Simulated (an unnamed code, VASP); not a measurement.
## C ((10,0) graphene nanotube bundle): VASP beside the unnamed code

One calculation is typed for both programs; each brings its own data sets. How far apart do they land? The cell is taken from a series of runs on this material, whose earlier steps may have relaxed, scaled, displaced or heated it; both programs get it as it stands.

Program: the unnamed code. Level of theory: plane waves, with VASP 6.6.1 beside it; PBE with D3(BJ). Results are calculated unless marked as measured.

## (1) Starting point

The cell holds 120 atoms: 120 C. Cell: a = 11.130 Å, b = 11.130 Å, c = 12.783 Å, α = 90.0°, β = 90.0°, γ = 120.0°. It derives from C (graphene). As first built, before any earlier steps moved the atoms or strained the cell (in the runner's words): graphene sheet (a = 2.46 A) rolled into an (10,0) tube of diameter 7.83 A, 3 periods, hexagonal bundle with 3.3 A between walls; then minimised and run for 3 ps at 300 K (NVT) with a classical potential, last frame taken. The structure's axis is c.

## (2) VASP: single point, PBE with D3(BJ)

With cell and atoms fixed, the geometry can't cause a difference; cores, projectors, grids and the points listed under the comparison can.

Lines of VASP's logs that name or quote its potential files are left out.

Contents of INCAR:

```
SYSTEM = C
PREC = Accurate
ENCUT = 600
EDIFF = 1E-06
NELM = 120
ISMEAR = -1
SIGMA = 0.025
LREAL = Auto
ALGO = Normal
GGA = PE
IVDW = 12
NBANDS = 336
LORBIT = 11
LWAVE = .FALSE.
LCHARG = .FALSE.
ISIF = 2
LASPH = .TRUE.
GGA_COMPAT = .FALSE.
EFERMI = MIDGAP
KPAR = 4
```

Contents of POSCAR:

```
C
1.0
   11.1304200000      0.0000000000      0.0000000000
   -5.5652100000      9.6392300000      0.0000000000
    0.0000000000      0.0000000000     12.7825300000
C
120
Direct
    0.3786500000      0.0504200000      0.1109400000
    0.4087400000      0.1734200000      0.0557700000
    0.3980300000      0.2787900000      0.1109100000
    0.3485100000      0.3564200000      0.0557300000
    0.4085900000      0.1734200000      0.2775800000
    0.3980100000      0.2788200000      0.2224000000
    0.2662700000      0.4004300000      0.1109100000
    0.1576400000      0.4051500000      0.0557400000
    0.3485600000      0.3565100000      0.2775700000
    0.2663000000      0.4004900000      0.2223900000
    0.0333200000      0.3699100000      0.1109200000
    0.9053000000      0.2992300000      0.0557500000
    0.1577100000      0.4052800000      0.2775700000
    0.0333400000      0.3699700000      0.2224200000
    0.7860300000      0.1986400000      0.1109000000
    0.6882700000      0.0777700000      0.0557500000
    0.9053200000      0.2993400000      0.2775900000
    0.7860700000      0.1986900000      0.2224200000
    0.6214200000      0.9495400000      0.1109300000
    0.5912500000      0.8265200000      0.0557600000
    0.6883400000      0.0778300000      0.2775900000
    0.6214900000      0.9495500000      0.2224400000
    0.6018200000      0.7210900000      0.1109200000
    0.6514100000      0.6435000000      0.0557500000
    0.5913200000      0.8265200000      0.2775900000
    0.6018000000      0.7210600000      0.2224200000
    0.7337800000      0.5996500000      0.1109200000
    0.8423500000      0.5948600000      0.0557500000
    0.6514000000      0.6434700000      0.2776000000
    0.7337800000      0.5996200000      0.2224200000
[... 84 atom lines left out ...]
    0.2139700000      0.8013100000      0.7775600000
    0.3117100000      0.9221800000      0.7223900000
    0.0947400000      0.7007900000      0.9442500000
    0.2140300000      0.8013500000      0.8890900000
    0.3118800000      0.9222100000      0.9442400000
    0.3787300000      0.0504800000      0.8890600000
```

Contents of KPOINTS:

```
Automatic mesh
0
Gamma
2 2 1
0 0 0
```

PAW data sets: C (PBE family, release 64).

Run with:

```sh
mpirun -np 16 vasp_std
```

Numbers of over 12 decimals in the logs are rounded to 6 here.

The log of the run:

```text
[banner, memory and clock lines left out]
running   16 mpi-ranks, on    1 nodes
[...]
|                                                                             |
|           W    W    AA    RRRRR   N    N  II  N    N   GGGG   !!!           |
|           W    W   A  A   R    R  NN   N  II  NN   N  G    G  !!!           |
|           W    W  A    A  R    R  N N  N  II  N N  N  G       !!!           |
|           W WW W  AAAAAA  RRRRR   N  N N  II  N  N N  G  GGG   !            |
|           WW  WW  A    A  R   R   N   NN  II  N   NN  G    G                |
|           W    W  A    A  R    R  N    N  II  N    N   GGGG   !!!           |
|                                                                             |
|     For optimal performance we recommend to set                             |
|       NCORE = 2 up to number-of-cores-per-socket                            |
|     NCORE specifies how many cores store one orbital (NPAR=cpu/NCORE).      |
|     This setting can greatly improve the performance of VASP for DFT.       |
|     The default, NCORE=1 might be grossly inefficient on modern             |
|     multi-core architectures or massively parallel machines. Do your        |
|     Unfortunately you need to use the default for GW and RPA                |
|     calculations (for HF NCORE is supported but not extensively tested      |
|     yet).                                                                   |
|                                                                             |

 LDA part: xc-table for (Slater+PW92), standard interpolation
 POSCAR, INCAR and KPOINTS ok, starting setup
[...]
entering main loop
       N       E                     dE             d eps       ncg     rms          rms(c)
DAV:   1     0.268295827930E+04    0.26830E+04   -0.25323E+05  2688   0.145E+03
DAV:   2    -0.862583364794E+03   -0.35455E+04   -0.33477E+04  3352   0.310E+02
DAV:   3    -0.115577559883E+04   -0.29319E+03   -0.28894E+03  3200   0.867E+01
DAV:   4    -0.116363299372E+04   -0.78574E+01   -0.78178E+01  3488   0.153E+01
[...]
DAV:  15    -0.108949819118E+04   -0.47115E-05   -0.14145E-05  3016   0.625E-03    0.430E-03
DAV:  16    -0.108949819548E+04   -0.43056E-05   -0.14108E-06  2640   0.230E-03    0.178E-03
DAV:  17    -0.108949819609E+04   -0.60545E-06   -0.75166E-07  2152   0.158E-03
   1 F= -.11042445E+04 E0= -.11042434E+04  d E =-.220976E-02
```

OUTCAR, selected parts (step 2):

```text
  FREE ENERGIE OF THE ION-ELECTRON SYSTEM (eV)
  ---------------------------------------------------
  free  energy   TOTEN  =     -1104.2445262923 eV

  energy  without entropy=    -1104.2423165365  energy(sigma->0) =    -1104.24342141
```

The run ends at a pressure of 1.30 GPa, with forces up to 0.022 eV/Å.

## (3) the unnamed code: single point, PBE with D3(BJ)

The unnamed code runs on its default PAW (the set named soft_2) files.

The same cell, functional, mesh and smearing now go to the unnamed code, which takes its cutoff from its data sets.

Contents of input.yaml:

```yaml
crystal:
  lattice:
    - [11.13042, 0.0, 0.0]
    - [-5.56521, 9.63923, 0.0]
    - [0.0, 0.0, 12.78253]
  atoms:
    - { symbol: C, position: [0.37865, 0.05042, 0.11094] }
    - { symbol: C, position: [0.40874, 0.17342, 0.05577] }
    - { symbol: C, position: [0.39803, 0.27879, 0.11091] }
    - { symbol: C, position: [0.34851, 0.35642, 0.05573] }
    - { symbol: C, position: [0.40859, 0.17342, 0.27758] }
    - { symbol: C, position: [0.39801, 0.27882, 0.2224] }
    - { symbol: C, position: [0.26627, 0.40043, 0.11091] }
    - { symbol: C, position: [0.15764, 0.40515, 0.05574] }
    - { symbol: C, position: [0.34856, 0.35651, 0.27757] }
    - { symbol: C, position: [0.2663, 0.40049, 0.22239] }
    - { symbol: C, position: [0.03332, 0.36991, 0.11092] }
    - { symbol: C, position: [0.9053, 0.29923, 0.05575] }
    - { symbol: C, position: [0.15771, 0.40528, 0.27757] }
    - { symbol: C, position: [0.03334, 0.36997, 0.22242] }
    - { symbol: C, position: [0.78603, 0.19864, 0.1109] }
    - { symbol: C, position: [0.68827, 0.07777, 0.05575] }
    - { symbol: C, position: [0.90532, 0.29934, 0.27759] }
    - { symbol: C, position: [0.78607, 0.19869, 0.22242] }
    - { symbol: C, position: [0.62142, 0.94954, 0.11093] }
    - { symbol: C, position: [0.59125, 0.82652, 0.05576] }
    - { symbol: C, position: [0.68834, 0.07783, 0.27759] }
    - { symbol: C, position: [0.62149, 0.94955, 0.22244] }
    - { symbol: C, position: [0.60182, 0.72109, 0.11092] }
    - { symbol: C, position: [0.65141, 0.6435, 0.05575] }
    - { symbol: C, position: [0.59132, 0.82652, 0.27759] }
    - { symbol: C, position: [0.6018, 0.72106, 0.22242] }
    - { symbol: C, position: [0.73378, 0.59965, 0.11092] }
    - { symbol: C, position: [0.84235, 0.59486, 0.05575] }
    - { symbol: C, position: [0.6514, 0.64347, 0.2776] }
    - { symbol: C, position: [0.73378, 0.59962, 0.22242] }
[... 84 atom lines left out ...]
    - { symbol: C, position: [0.21397, 0.80131, 0.77756] }
    - { symbol: C, position: [0.31171, 0.92218, 0.72239] }
    - { symbol: C, position: [0.09474, 0.70079, 0.94425] }
    - { symbol: C, position: [0.21403, 0.80135, 0.88909] }
    - { symbol: C, position: [0.31188, 0.92221, 0.94424] }
    - { symbol: C, position: [0.37873, 0.05048, 0.88906] }
kpoints:
  mp_grid: { grid: [2, 2, 1] }
hamiltonian:
  xc: pbe
  dispersion: d3bj
scf:
  occupations: { method: fermi_dirac, width: 0.025 }
output:
  forces: true
  stress: true
  populations: true
  dos:
    method: { smearing: { sigma: 0.15 } }
    de: 0.1
    projected: { site_lists: { C: [C] } }
  eigenvalues: true
  write_density: true
  write_potential: true
  volumetric_format: npy
  elf: true
```

Run with:

```sh
dft run input.yaml --threads 8 --pin off --max-ram 15872MiB --backend cpu --events-out ev --progress --plain --runs-dir out
```

The log of the run:

```text
Engine: dft, aarch64-unknown-linux-gnu
Pseudopotentials: kind: paw
Pseudopotential: C, paw, valence charge 4, recommended cutoff 420 eV (normal), C.paw
Functional definition: PBE
  parameter kappa = 0.804
  parameter beta = 0.066725
  exchange = pbe_x(kappa = kappa, mu = beta*pi^2/3)
  correlation = pbe_c(beta = beta)
Crystal: 120 atoms, lattice volume = 1371.421 Å³
Basis set: ecut = 420 eV, 26869 PW (Γ), exchange–correlation on 150×150×180 points (8 copies of the dense FFT grid, shifted against one another)
Bands: 360, of which v1, the nominal top of the filled ones, is band 240 counted from 1 (239 counted from 0)
Symmetry: 1 space group operations
Space group: P1 (ITA 1), of the structure as read, at distance tolerance 1.1e-4 Å
k-points: 4
Non-local potential: C, projectors of the file, l = 0: 2, l = 1: 2, l = 2: 1
PAW form: soft (Blöchl's): semilocal exchange-correlation on the pseudo side does not see the compensation charge
PAW one-centre angular grid: C, 110 points (default); XC on 64 Gauss nodes
Initial density: superposition of atomic densities (neutral atoms: chi_scale 0, normalization atom), corrected by the library's trained network
Initial wavefunctions: pseudopotential atomic-orbital guess
Functional: x = pbe(κ = 0.804, μ = 0.219515), c = pbe(β = 0.066725)
SCF iter   1: F=—  HF=-30109.950021 eV  |F-HF|=—  |Δ(HF+E_count)|=         —  Δρ=4.07e-3  dr2=2.24e-1  ethr=1.77e-3  ⟨swp⟩=7.0  Hψ=6478  notcnv=0  defer=310
preconditioner: auto → Resta (q_TF=auto, 2.290 Å⁻¹)  ε∞=3.1  [insulator: Δε(μ)=0.211 eV  Ē_g=15.119 eV  σ=0.025 eV  W_gap=0.97  n_scr=278 (ndim 8)  ℏωp=22.0 eV  f_vac=0.237  D(μ)=0.76/eV (n_scr^D=0)  ε∞_Penn≈3.1  vacuum switching on, ρ_ref=1.7e-2 e/Å³]
SCF iter   2: F=—  HF=-30109.990567 eV  |F-HF|=—  |Δ(HF+E_count)|=   4.05e-2  Δρ=2.15e-3  dr2=4.69e-2  ethr=4.66e-5  ⟨swp⟩=2.0  Hψ=2459  notcnv=0  defer=442
SCF iter   3: F=—  HF=-30110.017857 eV  |F-HF|=—  |Δ(HF+E_count)|=   2.73e-2  Δρ=5.96e-4  dr2=5.20e-3  ethr=9.77e-6  ⟨swp⟩=2.0  Hψ=1668  notcnv=0  defer=442
SCF iter   4: F=—  HF=-30110.021739 eV  |F-HF|=—  |Δ(HF+E_count)|=   3.88e-3  Δρ=1.70e-4  dr2=4.54e-4  ethr=1.08e-6  ⟨swp⟩=2.0  Hψ=1865  notcnv=0  defer=442
SCF iter   5: F=—  HF=-30110.021911 eV  |F-HF|=—  |Δ(HF+E_count)|=   1.72e-4  Δρ=6.37e-5  dr2=1.86e-4  ethr=9.46e-8  ⟨swp⟩=2.0  Hψ=1831  notcnv=0  defer=442
SCF iter   6: F=—  HF=-30110.022050 eV  |F-HF|=—  |Δ(HF+E_count)|=   1.40e-4  Δρ=3.09e-5  dr2=4.95e-5  ethr=3.88e-8  ⟨swp⟩=2.0  Hψ=1592  notcnv=0  defer=442
SCF iter   7: F=—  HF=-30110.022842 eV  |F-HF|=—  |Δ(HF+E_count)|=   7.92e-4  Δρ=8.87e-6  dr2=2.73e-6  ethr=1.03e-8  ⟨swp⟩=2.0  Hψ=1411  notcnv=0  defer=442
SCF iter   8: F=—  HF=-30110.022842 eV  |F-HF|=—  |Δ(HF+E_count)|=   2.51e-7  Δρ=2.72e-6  dr2=2.73e-7  ethr=5.69e-10  ⟨swp⟩=2.0  Hψ=1810  notcnv=0  defer=442
SCF iter   9: F=-30110.022842 eV  HF=-30110.022842 eV  |F-HF|=5.85e-9  |Δ(HF+E_count)|=   2.95e-8  Δρ=1.03e-6  dr2=1.60e-8  ethr=2.08e-11  ⟨swp⟩=27.5  Hψ=16163  notcnv=0
SCF 1 converged in 9 iterations: F = -30110.022842 eV  dr2 = 1.60e-8
  greatest PAW one-centre occupation: 0.672 electrons in one spin orbital (limit 2), on the C atom at site 3 (counted from 0), in its partial waves of l = 0
[...]
k-point 3: bands = [... 236 lower, 3.5775, 3.7858, 4.0130, 4.1825, 4.7888, 5.0318, 5.1610, 5.2946, ... 116 higher]
--- Löwdin populations: 120 sites ---
  site symbol       q [e]
     0      C      3.9619
     1      C      3.9602
     2      C      3.9608
     3      C      3.9618
     4      C      3.9602
     5      C      3.9608
     6      C      3.9608
     7      C      3.9605
     8      C      3.9618
     9      C      3.9607
    10      C      3.9619
    11      C      3.9611
    12      C      3.9605
    13      C      3.9619
    14      C      3.9599
    15      C      3.9616
    16      C      3.9612
    17      C      3.9598
    18      C      3.9620
    19      C      3.9602
    20      C      3.9616
    21      C      3.9620
    22      C      3.9608
    23      C      3.9618
[...]
112      C      3.9605
   113      C      3.9619
   114      C      3.9599
   115      C      3.9616
   116      C      3.9611
   117      C      3.9598
   118      C      3.9617
   119      C      3.9619
  spilling = 0.009737 (of n_electrons = 480.000000)
```

Elapsed: 53 s, on 8 threads of Arm Neoverse V2, shared host; peak memory 8.7 GiB.

Reading the cycles: dr2 is the Hartree energy of the density residual (eV), the measure of convergence; HF is the Harris–Foulkes estimate of the energy, which meets the free energy F at convergence.

## (4) Comparison

Known differences besides the potentials themselves: the cutoff is 420 eV in the unnamed code and 600 eV in VASP (PREC = Accurate, projectors in real space). Total energies have different zeros and are not compared.

The two programs side by side:

| quantity | unnamed code | VASP | difference |
| --- | --- | --- | --- |
| pressure (GPa) | 1.28 | 1.30 | -0.02 |
| gap on the k mesh (eV) | 0.216 | 0.216 | 0.000 |

The largest component of a force difference here is 12 meV/Å. A gap on the mesh is an upper bound, since the band edges may lie between its points. Where the cell holds vacuum, a pressure given here is an average over it and none of the material.

## (5) Summary of results

| Quantity | Value |
| --- | --- |
| difference in gap on the k mesh (single point, PBE with D3(BJ)) | -2.9e-4 eV |
| r.m.s. force difference (single point, PBE with D3(BJ)) | 6.6 meV/Å |

What this shows: The r.m.s. force difference is 6.6 meV/Å (single point, PBE with D3(BJ)), within the 12 meV/Å picked in this series as the mark of a large difference. How closely two codes agree says nothing of how well the functional describes the real material.

[Lines on the potential files, build, host, timing and source positions are cut from VASP's logs without a mark.]

[Logs are printed without paths, hosts, clocks, repeated set-up lines and the standing remarks that a program may print on its own settings, such as how far it seeks lower states.]

[Hosts, paths, dates, database ids (printed as entryN), source tags and the programs' standing remarks are cut or masked in the printed files.]

[VASP runs that did not converge can be left out without a line of their own.]
